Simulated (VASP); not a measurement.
# BiWN3 (Pm-3m) in VASP: notebook

The runs below take BiWN3 through single point, relaxation of cell and atoms, with PBEsol.

Program: VASP 6.6.1. These are calculated values, not measurements. Logs are shortened: lines on timing, memory, paths and dates and some standing lists are left out, and cuts for length are marked.

**1. The cell of the first run**

The structure is cubic, space group Pm-3m (No. 221). The conventional cell has a = 3.978 Å, b = 3.978 Å, c = 3.978 Å, α = 90.00°, β = 90.00°, γ = 90.00°. Within 3.7 Å of Bi (site symmetry m-3m) lie 12 N at 2.81 Å and 8 W at 3.44 Å. W (site symmetry m-3m) has 6 N at 1.99 Å within 2.6 Å. N (site symmetry 4/mmm) has 2 W at 1.99 Å within 2.6 Å.

**2. Single point, PBEsol**

File INCAR:

```
PREC = Accurate
ENCUT = 520
EDIFF = 1E-6
ISMEAR = -1
SIGMA = 0.03
LREAL = False
LASPH = True
NELM = 60
ALGO = Normal
ISIF = 2
LWAVE = False
LCHARG = True
GGA = PS
LELF = True
LVHAR = True
NBANDS = 30
```

File KPOINTS:

```
Automatic mesh
0
Gamma
  6 6 6
```

File POSCAR:

```
BiWN3
1.0
    3.9775774217      0.0000000000      0.0000000000
    0.0000000000      3.9775774217      0.0000000000
    0.0000000000      0.0000000000      3.9775774217
Bi W N
1 1 3
Direct
    0.0000000000      0.0000000000      0.0000000000
    0.5000000000      0.5000000000      0.5000000000
    0.0000000000      0.5000000000      0.5000000000
    0.5000000000      0.0000000000      0.5000000000
    0.5000000000      0.5000000000      0.0000000000
```

Potentials or basis: VASP PAW PBE potentials, release 64 (Bi_d, W_sv, N).

Run with:

```
cat potpaw_PBE.64/Bi_d/POTCAR potpaw_PBE.64/W_sv/POTCAR potpaw_PBE.64/N/POTCAR > POTCAR
mpirun -np 1 vasp_std > vasp.out
```

OUTCAR:

```text
PREC = Accurate
   ENCUT = 520
   EDIFF = 1E-6
   ISMEAR = -1
   LREAL = False
   LASPH = True
   NELM = 60
   ISIF = 2
   GGA = PS

 ion  position               nearest neighbor table
   1  0.000  0.000  0.000-   3 2.81   4 2.81   5 2.81   3 2.81   4 2.81   3 2.81   5 2.81   3 2.81
                             4 2.81   5 2.81   4 2.81   5 2.81   2 3.44   2 3.44   2 3.44   2 3.44
   2  0.500  0.500  0.500-   3 1.99   4 1.99   5 1.99   5 1.99   4 1.99   3 1.99   1 3.44   1 3.44
                             1 3.44   1 3.44   1 3.44   1 3.44   1 3.44   1 3.44
   3  0.000  0.500  0.500-   2 1.99   2 1.99   1 2.81   1 2.81   1 2.81   1 2.81
   4  0.500  0.000  0.500-   2 1.99   2 1.99   1 2.81   1 2.81   1 2.81   1 2.81
   5  0.500  0.500  0.000-   2 1.99   2 1.99   1 2.81   1 2.81   1 2.81   1 2.81

  LATTYP: Found a simple cubic cell.
 ALAT       =     3.9775774217

  Lattice vectors:

 A1 = (   3.9775774217,   0.0000000000,   0.0000000000)
 A2 = (   0.0000000000,   3.9775774217,   0.0000000000)
 A3 = (   0.0000000000,   0.0000000000,   3.9775774217)

Analysis of symmetry for initial positions (statically):
=====================================================================
 Subroutine PRICEL returns:
 Original cell was already a primitive cell.

 Routine SETGRP: Setting up the symmetry group for a
 simple cubic supercell.

 Subroutine GETGRP returns: Found 48 space group operations
 (whereof 48 operations were pure point group operations)
 out of a pool of 48 trial point group operations.

The static configuration has the point symmetry O_h .

Analysis of symmetry for dynamics (positions and initial velocities):
=====================================================================
 Subroutine PRICEL returns:
 Original cell was already a primitive cell.

 Routine SETGRP: Setting up the symmetry group for a
 simple cubic supercell.

 Subroutine GETGRP returns: Found 48 space group operations
 (whereof 48 operations were pure point group operations)
 out of a pool of 48 trial point group operations.

The dynamic configuration has the point symmetry O_h .

 Subroutine INISYM returns: Found 48 space group operations
 (whereof 48 operations are pure point group operations),
 and found     1 'primitive' translations

----------------------------------------------------------------------------------------

                                     Primitive cell

  volume of cell :      62.9297
[... 90 lines left out ...]
   EDIFF  = 0.1E-05   stopping-criterion for ELM
   LREAL  =      F    real-space projection
   EDIFFG = 0.1E-04   stopping-criterion for IOM
   NSW    =      0    number of steps for IOM
   IBRION =     -1    ionic relax: 0-MD 1-quasi-New 2-CG
   NFREE  =      0    steps in history (QN), initial steepest desc. (CG)
   ISIF   =      2    stress and relaxation
   ISYM   =      2    0-nonsym 1-usesym 2-fastsym
   POTIM  = 0.5000    time-step for ionic-motion
   TEBEG  =    0.0;   TEEND  =   0.0 temperature during run
   PSTRESS=    0.0 pullay stress
   NELECT =      44.0000    total number of electrons
   NUPDOWN=      -1.0000    fix difference up-down
   EMIN   =  10.00;   EMAX   =-10.00  energy-range for DOS
   EFERMI =   0.00;   METHOD = LEGACY
   ISMEAR =    -1;   SIGMA  =   0.03  broadening in eV -4-tet -1-fermi 0-gaus
   EFERMI_NEDOS =   21; number of points for ismear=-14 and -15
   IALGO  =     38    algorithm
   IMIX   =      4    mixing-type and parameters
     AMIX     =   0.40;   BMIX     =  1.00
     AMIX_MAG =   1.60;   BMIX_MAG =  1.00
  volume/ion in A,a.u.               =      12.59        84.93
  Fermi-wavevector in a.u.,A,eV,Ry     =   1.453027  2.745823 28.725818  2.111288
  Thomas-Fermi vector in A             =   2.570341
   LORBIT       =      0    0 simple, 1 ext, 2 COOP (PROOUT), +10 PAW based schemes
   GGA     = PS    functional components
   LHFCALC =     F    Hartree Fock is set to
   AEXX    =    0.0000 exact exchange contribution
   IVDW    =     0    specifies the selected vdW correction
   LEPSILON=     F    determine dielectric tensor
   LRPA    =     F    only Hartree local field effects (RPA)
 non-spin polarized calculation
  energy-cutoff  :      520.00
  volume of cell :       62.93
 maximum number of plane-waves:      1743
 NGX is ok and might be reduce to    30
   NGX = 15   NGY = 15   NGZ = 15

 number of electron      44.0000002 magnetization

 Free energy of the ion-electron system (eV)
  ---------------------------------------------------
  ext. energy  EPLUGINS =         0.00000000
  ---------------------------------------------------
  free energy    TOTEN  =       -42.94231656 eV

  energy without entropy =      -42.94211480  energy(sigma->0) =      -42.94221568

 E-fermi :   8.8883     XC(G=0): -12.3212

 val. band max:        8.7237092372   @ k =   0.5000   0.3333   0.3333
 cond. band min:       9.0469168151   @ k =   0.5000   0.5000   0.5000
 fundamental gap:      0.3232075780
 Fermi energy:         8.8882640780

 k-point     1 :       0.0000    0.0000    0.0000
  band No.  band energies     occupation
      1     -65.9518      2.00000
      2     -30.2154      2.00000
      3     -30.2154      2.00000
      4     -30.2154      2.00000
      5     -14.9772      2.00000
      6     -14.9772      2.00000
[... 649 lines left out ...]
     29      18.2806      0.00000
     30      18.2806      0.00000

------------------------ aborting loop because EDIFF is reached ----------------------------------------

  FORCE on cell =-STRESS in cart. coord.  units (eV):
  Direction    XX          YY          ZZ          XY          YZ          ZX
  --------------------------------------------------------------------------------------
  -------------------------------------------------------------------------------------
  Total        0.2517430      0.2517430      0.2517430      0.0000000      0.0000000     -0.0000000
  in kB        6.4093205      6.4093205      6.4093205      0.0000000      0.0000000     -0.0000000
  external PRESSURE =       6.4093205 kB  Pullay stress =       0.0000000 kB

 VOLUME and BASIS-vectors are now :
 -----------------------------------------------------------------------------
  energy-cutoff  :      520.00
  volume of cell :       62.93
      direct lattice vectors                 reciprocal lattice vectors
     3.977577422  0.000000000  0.000000000     0.251409311  0.000000000  0.000000000
     0.000000000  3.977577422  0.000000000     0.000000000  0.251409311  0.000000000
     0.000000000  0.000000000  3.977577422     0.000000000  0.000000000  0.251409311

 POSITION                                       TOTAL-FORCE (eV/Angst)
 -----------------------------------------------------------------------------------
      0.00000      0.00000      0.00000         0.000000      0.000000      0.000000
      1.98879      1.98879      1.98879         0.000000      0.000000      0.000000
      0.00000      1.98879      1.98879         0.000000      0.000000      0.000000
      1.98879      0.00000      1.98879         0.000000      0.000000      0.000000
      1.98879      1.98879      0.00000         0.000000      0.000000      0.000000
 -----------------------------------------------------------------------------------
    total drift:                                0.000000      0.000000     -0.000000

  FREE ENERGIE OF THE ION-ELECTRON SYSTEM (eV)
  ---------------------------------------------------
  free  energy   TOTEN  =       -42.9423165646 eV

  energy  without entropy=      -42.9421147967  energy(sigma->0) =      -42.94221568
```

OSZICAR:

```text
N       E                     dE             d eps       ncg     rms          rms(c)
DAV:   1     0.501052243764E+03    0.50105E+03   -0.23934E+04  1232   0.175E+03
DAV:   2    -0.181328147688E+01   -0.50287E+03   -0.48160E+03  1290   0.514E+02
DAV:   3    -0.505886374706E+02   -0.48775E+02   -0.46944E+02  1474   0.155E+02
DAV:   4    -0.524060944525E+02   -0.18175E+01   -0.18130E+01  1384   0.307E+01
DAV:   5    -0.524622387404E+02   -0.56144E-01   -0.56135E-01  1628   0.561E+00    0.427E+01
DAV:   6    -0.440452162376E+02    0.84170E+01   -0.50719E+01  1344   0.418E+01    0.106E+01
DAV:   7    -0.431742206012E+02    0.87100E+00   -0.83328E+00  1212   0.164E+01    0.124E+01
DAV:   8    -0.429471877806E+02    0.22703E+00   -0.57948E-01  1368   0.566E+00    0.201E+00
DAV:   9    -0.429426487464E+02    0.45390E-02   -0.52040E-02  1500   0.146E+00    0.464E-01
DAV:  10    -0.429431797821E+02   -0.53104E-03   -0.10619E-02  1418   0.938E-01    0.547E-01
DAV:  11    -0.429423103787E+02    0.86940E-03   -0.29117E-03  1342   0.407E-01    0.365E-02
DAV:  12    -0.429423167403E+02   -0.63617E-05   -0.18743E-04  1484   0.103E-01    0.997E-03
DAV:  13    -0.429423165646E+02    0.17576E-06   -0.90032E-06  1442   0.236E-02
   1 F= -.42942317E+02 E0= -.42942216E+02  d E =-.201768E-03
```

Wall time 31 s (1 thread of Intel Xeon 8481C, shared host); peak memory 0.19 GiB.

Results:

- Free energy: -42.9423 eV
- Pressure: 0.6 GPa
- Band gap on the k mesh: zero (bands 22 and 23 overlap by 0.89 eV)

Levels at points of the mesh, in eV from the Fermi level:
```csv
k point,band 18,band 19,band 20,band 21,band 22,band 23,band 24,band 25,band 26,band 27
"(0.00, 0.00, 0.00)",-1.55,-1.55,-0.70,-0.70,-0.70,-0.69,-0.69,-0.69,4.78,4.78
"(0.50, 0.00, 0.00)",-3.10,-2.19,-0.77,-0.65,-0.65,-0.65,0.29,2.72,2.72,3.60
"(0.50, 0.50, 0.00)",-4.17,-4.09,-4.09,-1.86,0.20,0.80,3.46,3.46,3.53,3.53
"(0.50, 0.50, 0.50)",-6.34,-6.34,0.16,0.16,0.16,2.26,2.26,2.26,6.22,6.22
```

Caveat: the PAW data sets were made with another functional, which shifts forces and pressure a little; spin-orbit coupling is left out, which moves the levels of the heavy elements.

**3. Relaxation of cell and atoms, PBEsol**

This run uses another cell than the first one, of 17.54 Å³/atom.

File INCAR:

```
SYSTEM = BiWN3
ALGO     = Normal         ! electronic algorithm
EDIFF    = 1E-7           ! SCF threshold, eV
EDIFFG   = -0.01          ! ionic threshold
ENCUT    = 600            ! plane-wave cutoff, eV
GGA      = PS             ! functional
IBRION   = 2              ! ionic algorithm
ISIF     = 3              ! what is computed and relaxed
ISMEAR   = -1             ! smearing method
LASPH    = .TRUE.         ! aspherical terms in the spheres
LCHARG   = .FALSE.        ! write CHGCAR
LREAL    = .FALSE.        ! projectors in reciprocal space
LWAVE    = .FALSE.        ! write WAVECAR
NELM     = 60             ! most SCF steps
NSW      = 100            ! ionic steps
PREC     = Accurate       ! precision mode
SIGMA    = 0.03           ! smearing width, eV
```

File KPOINTS:

```
k-points
0
G
  6 6 6
  0 0 0
```

Edit POSCAR of step 2 so:

```diff
@@ -2,5 +2,5 @@
 1.0
-    3.9775774217      0.0000000000      0.0000000000
-    0.0000000000      3.9775774217      0.0000000000
-    0.0000000000      0.0000000000      3.9775774217
+    4.4430265400      0.0000000000      0.0000000000
+    0.0000000000      4.4430265400      0.0000000000
+    0.0000000000      0.0000000000      4.4430265400
 Bi W N
```

Potentials or basis: VASP PAW PBE potentials, release 64 (Bi_d, W_sv, N).

Run with:

```
cat potpaw_PBE.64/Bi_d/POTCAR potpaw_PBE.64/W_sv/POTCAR potpaw_PBE.64/N/POTCAR > POTCAR
mpirun -np 1 vasp_std > vasp.out
```

It took 3.7 min on 1 thread of Intel Xeon 8481C, shared host; peak memory 0.26 GiB.

Results (log left out):

```
Free energy                           : -42.9807 eV
Relaxed volume                        : 12.61 Å³/atom
Relaxed cell                          : a = 3.981 Å, b = 3.981 Å, c = 3.981 Å, α = 90.00°, β = 90.00°, γ = 90.00°
Space group after relaxing (to 0.1 Å) : Pm-3m (No. 221)
Pressure after relaxing               : 0.1 GPa
Band gap on the k mesh                : zero (bands 22 and 23 overlap by 0.89 eV)
```

Final structure:
```yaml
crystal:
  lattice:
    - [3.98061, 0.00000, 0.00000]
    - [0.00000, 3.98061, 0.00000]
    - [0.00000, 0.00000, 3.98061]
  atoms:
    - { symbol: Bi, position: [0.00000, 0.00000, 0.00000] }
    - { symbol: W, position: [0.50000, 0.50000, 0.50000] }
    - { symbol: N, position: [0.00000, 0.50000, 0.50000] }
    - { symbol: N, position: [0.50000, 0.00000, 0.50000] }
    - { symbol: N, position: [0.50000, 0.50000, 0.00000] }
```

Levels at points of the mesh, in eV from the Fermi level:
```
           k point  band 19  band 20  band 21  band 22  band 23  band 24  band 25  band 26
(0.00, 0.00, 0.00)    -1.54    -0.71    -0.71    -0.71    -0.69    -0.69    -0.69     4.77
(0.50, 0.00, 0.00)    -2.19    -0.78    -0.65    -0.65    -0.65     0.28     2.71     2.71
(0.50, 0.50, 0.00)    -4.08    -4.08    -1.86     0.20     0.79     3.44     3.44     3.52
(0.50, 0.50, 0.50)    -6.33     0.16     0.16     0.16     2.25     2.25     2.25     6.20
```

Caveat: the volume moved by over 15 % at a fixed basis, so the end points are rough; the PAW data sets were made with another functional, which shifts forces and pressure a little; spin-orbit coupling is left out, which moves the levels of the heavy elements.

The gap in the log of VASP goes by the Fermi energy; the results here count the filled bands.